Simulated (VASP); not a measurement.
Calculation: TPSS meta-GGA, VASP's PBE PAW potentials (set 64) (plane waves; VASP).

VASP ran on this input.

KPOINTS:
```
Regular mesh
0
gamma
8 8 8
0 0 0
```

**INCAR**
```
SYSTEM = LiCl
PREC = Accurate
ENCUT = 520
EDIFF = 1E-6
NELM = 100
ALGO = Normal
LREAL = .FALSE.
LASPH = .TRUE.
ISMEAR = 0
SIGMA = 0.05
METAGGA = TPSS
LMIXTAU = .TRUE.
LWAVE = .FALSE.
LCHARG = .FALSE.
IBRION = 2
ISIF = 3
NSW = 60
EDIFFG = -0.01
```

**POSCAR**
```
LiCl
1.0
  0.0000000000   2.5282063995   2.5282063995
  2.5282063995   0.0000000000   2.5282063995
  2.5282063995   2.5282063995   0.0000000000
Li Cl
1 1
Direct
  0.0000000000   0.0000000000   1.0000000000
  0.5000000000   0.5000000000   0.5000000000
```

POTCAR, in this order: Li_sv Cl (PBE.64 set). Program: vasp_std.

Output of the run:

### OUTCAR
```
 ion  position               nearest neighbor table
   1  0.000  0.000  0.000-   2 2.53   2 2.53   2 2.53   2 2.53   2 2.53   2 2.53
   2  0.500  0.500  0.500-   1 2.53   1 2.53   1 2.53   1 2.53   1 2.53   1 2.53
  LATTYP: Found a face centered cubic cell.
 ALAT       =     5.0564127990
 Subroutine PRICEL returns:
 Original cell was already a primitive cell.
 Subroutine GETGRP returns: Found 48 space group operations
The static configuration has the point symmetry O_h .
The dynamic configuration has the point symmetry O_h .
 Subroutine INISYM returns: Found 48 space group operations
 Subroutine IBZKPT returns following result:
 Found     29 irreducible k-points:

 Following reciprocal coordinates:
            Coordinates               Weight
  0.000000  0.000000  0.000000      1.000000
  0.125000  0.000000  0.000000      8.000000
  0.250000  0.000000  0.000000      8.000000
  0.375000  0.000000  0.000000      8.000000
  0.500000  0.000000  0.000000      4.000000
  0.125000  0.125000  0.000000      6.000000
  0.250000  0.125000  0.000000     24.000000
  0.375000  0.125000  0.000000     24.000000
  0.500000  0.125000  0.000000     24.000000
 -0.375000  0.125000  0.000000     24.000000
 -0.250000  0.125000  0.000000     24.000000
 -0.125000  0.125000  0.000000     12.000000
  0.250000  0.250000  0.000000      6.000000
  0.375000  0.250000  0.000000     24.000000
  0.500000  0.250000  0.000000     24.000000
 -0.375000  0.250000  0.000000     24.000000
 -0.250000  0.250000  0.000000     12.000000
  0.375000  0.375000  0.000000      6.000000
  0.500000  0.375000  0.000000     24.000000
 -0.375000  0.375000  0.000000     12.000000
  0.500000  0.500000  0.000000      3.000000
  0.375000  0.250000  0.125000     24.000000
  0.500000  0.250000  0.125000     48.000000
 -0.375000  0.250000  0.125000     24.000000
...
```

OSZICAR:
```
       N       E                     dE             d eps       ncg     rms          rms(c)
DAV:   1     0.100715382256E+03    0.10072E+03   -0.14506E+04   522   0.337E+04
DAV:   2     0.439332500459E+01   -0.96322E+02   -0.91516E+02   876   0.582E+02
DAV:   3    -0.126789882782E+02   -0.17072E+02   -0.16793E+02  1009   0.160E+02
DAV:   4    -0.137807385610E+02   -0.11018E+01   -0.10964E+01   881   0.608E+01
DAV:   5    -0.139536692048E+02   -0.17293E+00   -0.17307E+00   946   0.136E+01    0.405E+00
DAV:   6    -0.131424365092E+02    0.81123E+00   -0.87551E+00   556   0.353E+01    0.175E+00
DAV:   7    -0.136935891462E+02   -0.55115E+00   -0.14570E+00   781   0.125E+01    0.168E+00
DAV:   8    -0.136023325800E+02    0.91257E-01   -0.85149E-02   646   0.406E+00    0.119E+00
DAV:   9    -0.139569243218E+02   -0.35459E+00   -0.78039E-01   804   0.730E+00    0.154E+00
DAV:  10    -0.142195524735E+02   -0.26263E+00   -0.13964E+00   651   0.885E+00    0.219E+00
DAV:  11    -0.138510092060E+02    0.36854E+00   -0.24294E+00   572   0.143E+01    0.776E-01
DAV:  12    -0.138085025139E+02    0.42507E-01   -0.28083E-01   621   0.627E+00    0.537E-01
DAV:  13    -0.138156609772E+02   -0.71585E-02   -0.37536E-02   760   0.190E+00    0.765E-01
DAV:  14    -0.137457338520E+02    0.69927E-01   -0.58938E-02   689   0.280E+00    0.532E-01
DAV:  15    -0.137557407631E+02   -0.10007E-01   -0.19222E-03   564   0.510E-01    0.557E-01
DAV:  16    -0.137551802430E+02    0.56052E-03   -0.25553E-04   631   0.205E-01    0.603E-01
DAV:  17    -0.138087567744E+02   -0.53577E-01   -0.41884E-02   645   0.316E+00    0.349E-01
DAV:  18    -0.138126391590E+02   -0.38824E-02   -0.94038E-04   562   0.491E-01    0.284E-01
DAV:  19    -0.138050897293E+02    0.75494E-02   -0.19549E-03   549   0.606E-01    0.264E-01
DAV:  20    -0.138086012183E+02   -0.35115E-02   -0.24485E-04   549   0.266E-01    0.267E-01
DAV:  21    -0.138072727337E+02    0.13285E-02   -0.31207E-05   593   0.102E-01    0.275E-01
DAV:  22    -0.138155130261E+02   -0.82403E-02   -0.16999E-03   522   0.747E-01    0.185E-01
DAV:  23    -0.138216354321E+02   -0.61224E-02   -0.53330E-03   606   0.968E-01    0.410E-02
DAV:  24    -0.138217779230E+02   -0.14249E-03   -0.65903E-04   632   0.292E-01    0.407E-02
DAV:  25    -0.138217672355E+02    0.10687E-04   -0.31026E-04   598   0.158E-01    0.409E-02
DAV:  26    -0.138215368914E+02    0.23034E-03   -0.32803E-04   566   0.239E-01    0.446E-02
DAV:  27    -0.138216401032E+02   -0.10321E-03   -0.28498E-05   615   0.771E-02    0.321E-02
DAV:  28    -0.138216513642E+02   -0.11261E-04   -0.27445E-05   585   0.387E-02    0.221E-02
DAV:  29    -0.138217212372E+02   -0.69873E-04   -0.27237E-05   606   0.665E-02    0.137E-02
DAV:  30    -0.138217351726E+02   -0.13935E-04   -0.28088E-06   560   0.227E-02    0.882E-03
DAV:  31    -0.138217464152E+02   -0.11243E-04   -0.12228E-05   547   0.332E-02    0.435E-03
DAV:  32    -0.138217487973E+02   -0.23822E-05   -0.88341E-07   571   0.129E-02    0.337E-03
DAV:  33    -0.138217498955E+02   -0.10982E-05   -0.13538E-07   293   0.401E-03    0.206E-03
DAV:  34    -0.138217508962E+02   -0.10007E-05   -0.22317E-06   538   0.117E-02    0.108E-03
DAV:  35    -0.138217515689E+02   -0.67268E-06   -0.18671E-07   496   0.612E-03
   1 F= -.13821752E+02 E0= -.13821752E+02  d E =-.138218E+02
       N       E                     dE             d eps       ncg     rms          rms(c)
DAV:   1    -0.138225246994E+02   -0.77380E-03   -0.10052E-02   632   0.704E-01    0.139E-01
DAV:   2    -0.138224679311E+02    0.56768E-04   -0.82908E-03   552   0.671E-01    0.961E-02
DAV:   3    -0.138251250960E+02   -0.26572E-02   -0.27529E-02   592   0.114E+00    0.970E-02
DAV:   4    -0.138222931385E+02    0.28320E-02   -0.27672E-02   664   0.116E+00    0.730E-02
DAV:   5    -0.138218702185E+02    0.42292E-03   -0.27705E-03   573   0.672E-01    0.340E-02
DAV:   6    -0.138218121352E+02    0.58083E-04   -0.13400E-03   754   0.258E-01    0.132E-02
DAV:   7    -0.138218357591E+02   -0.23624E-04   -0.31553E-04   533   0.254E-01    0.739E-03
DAV:   8    -0.138218587524E+02   -0.22993E-04   -0.46130E-05   531   0.999E-02    0.682E-03
DAV:   9    -0.138218443498E+02    0.14403E-04   -0.28343E-05   527   0.778E-02    0.432E-03
DAV:  10    -0.138218485629E+02   -0.42131E-05   -0.81178E-06   542   0.256E-02    0.170E-03
DAV:  11    -0.138218538597E+02   -0.52968E-05   -0.28645E-06   545   0.230E-02    0.120E-03
DAV:  12    -0.138218545542E+02   -0.69450E-06   -0.64402E-07   694   0.754E-03
   2 F= -.13821855E+02 E0= -.13821855E+02  d E =-.102985E-03
       N       E                     dE             d eps       ncg     rms          rms(c)
DAV:   1    -0.138227302153E+02   -0.87636E-03   -0.12405E-02   624   0.782E-01    0.155E-01
DAV:   2    -0.138227211425E+02    0.90728E-05   -0.10924E-02   553   0.767E-01    0.110E-01
DAV:   3    -0.138257565080E+02   -0.30354E-02   -0.33900E-02   598   0.127E+00    0.105E-01
DAV:   4    -0.138225048136E+02    0.32517E-02   -0.33550E-02   656   0.126E+00    0.817E-02
DAV:   5    -0.138218900083E+02    0.61481E-03   -0.37672E-03   597   0.775E-01    0.365E-02
DAV:   6    -0.138218586451E+02    0.31363E-04   -0.17194E-03   747   0.282E-01    0.162E-02
DAV:   7    -0.138218740911E+02   -0.15446E-04   -0.33227E-04   533   0.259E-01    0.104E-02
DAV:   8    -0.138219034371E+02   -0.29346E-04   -0.34773E-05   536   0.869E-02    0.953E-03
DAV:   9    -0.138218699116E+02    0.33525E-04   -0.43719E-05   534   0.938E-02    0.476E-03
DAV:  10    -0.138218812654E+02   -0.11354E-04   -0.62142E-06   589   0.301E-02    0.343E-03
DAV:  11    -0.138218891027E+02   -0.78373E-05   -0.91093E-06   543   0.332E-02    0.122E-03
DAV:  12    -0.138218918942E+02   -0.27914E-05   -0.17205E-06   740   0.149E-02    0.514E-04
DAV:  13    -0.138218927023E+02   -0.80815E-06   -0.80105E-08   261   0.307E-03
   3 F= -.13821893E+02 E0= -.13821893E+02  d E =-.141133E-03
```

File OUTCAR:
```
------------------------ aborting loop because EDIFF is reached ----------------------------------------
  FORCE on cell =-STRESS in cart. coord.  units (eV):
  Direction    XX          YY          ZZ          XY          YZ          ZX
  --------------------------------------------------------------------------------------
  Total       -0.0005515     -0.0005515     -0.0005515     -0.0000000     -0.0000000      0.0000000
  in kB       -0.0271578     -0.0271578     -0.0271578     -0.0000000     -0.0000000      0.0000000
  external PRESSURE =      -0.0271578 kB  Pullay stress =       0.0000000 kB
  volume of cell :       32.54
      direct lattice vectors                 reciprocal lattice vectors
    -0.000000000  2.533827223  2.533827223    -0.197329950  0.197329950  0.197329950
     2.533827223  0.000000000  2.533827223     0.197329950 -0.197329950  0.197329950
     2.533827223  2.533827223 -0.000000000     0.197329950  0.197329950 -0.197329950
  FREE ENERGIE OF THE ION-ELECTRON SYSTEM (eV)
  ---------------------------------------------------
  free  energy   TOTEN  =       -13.8218927023 eV

  energy  without entropy=      -13.8218927023  energy(sigma->0) =      -13.82189270

 reached required accuracy - stopping structural energy minimisation
```
(Selected blocks of OUTCAR.)

### CONTCAR
```
LiCl
   1.00000000000000
    -0.0000000000000000    2.5338272233807375    2.5338272233807375
     2.5338272233807375    0.0000000000000000    2.5338272233807375
     2.5338272233807375    2.5338272233807375   -0.0000000000000000
  Li              Cl
     1     1
Direct
     0.0000000000000000    0.0000000000000000    0.0000000000000000
     0.5000000000000000    0.5000000000000000    0.5000000000000000
```

### OUTCAR
```
 val. band max:        0.6719860784   @ k =   0.0000   0.0000   0.0000

 cond. band min:       7.3722514413   @ k =   0.0000   0.0000   0.0000


 Fermi energy:         1.0476084294

 k-point     1 :       0.0000    0.0000    0.0000
  band No.  band energies     occupation
      1     -43.6494      2.00000
      2     -13.1791      2.00000
      3       0.6720      2.00000
      4       0.6720      2.00000
      5       0.6720      2.00000
      6       7.3723      0.00000
      7      12.8876      0.00000
      8      12.8876      0.00000
      9      12.8876      0.00000

 k-point     2 :       0.1250    0.0000    0.0000
  band No.  band energies     occupation
      1     -43.6490      2.00000
      2     -13.0948      2.00000
      3       0.1050      2.00000
      4       0.6269      2.00000
      5       0.6269      2.00000
      6       7.8518      0.00000
      7      12.0833      0.00000
      8      12.8179      0.00000
      9      12.8179      0.00000

 k-point     3 :       0.2500    0.0000    0.0000
  band No.  band energies     occupation
      1     -43.6473      2.00000
      2     -12.8794      2.00000
      3      -1.0314      2.00000
      4       0.5241      2.00000
      5       0.5241      2.00000
      6       8.2231      0.00000
      7      11.6639      0.00000
      8      11.6641      0.00000
      9      12.0179      0.00000

 k-point     4 :       0.3750    0.0000    0.0000
  band No.  band energies     occupation
      1     -43.6455      2.00000
      2     -12.6440      2.00000
      3      -1.9957      2.00000
      4       0.4290      2.00000
      5       0.4290      2.00000
      6       7.8601      0.00000
      7      10.7477      0.00000
      8      10.7479      0.00000
      9      13.3897      0.00000

 k-point     5 :       0.5000    0.0000    0.0000
  band No.  band energies     occupation
      1     -43.6447      2.00000
      2     -12.5395      2.00000
      3      -2.3666      2.00000
...
```

The compound is LiCl in the rock salt structure. This run relaxes it. Symmetry was kept, so distortions that lower it aren't found. The start is the result of an earlier pass.
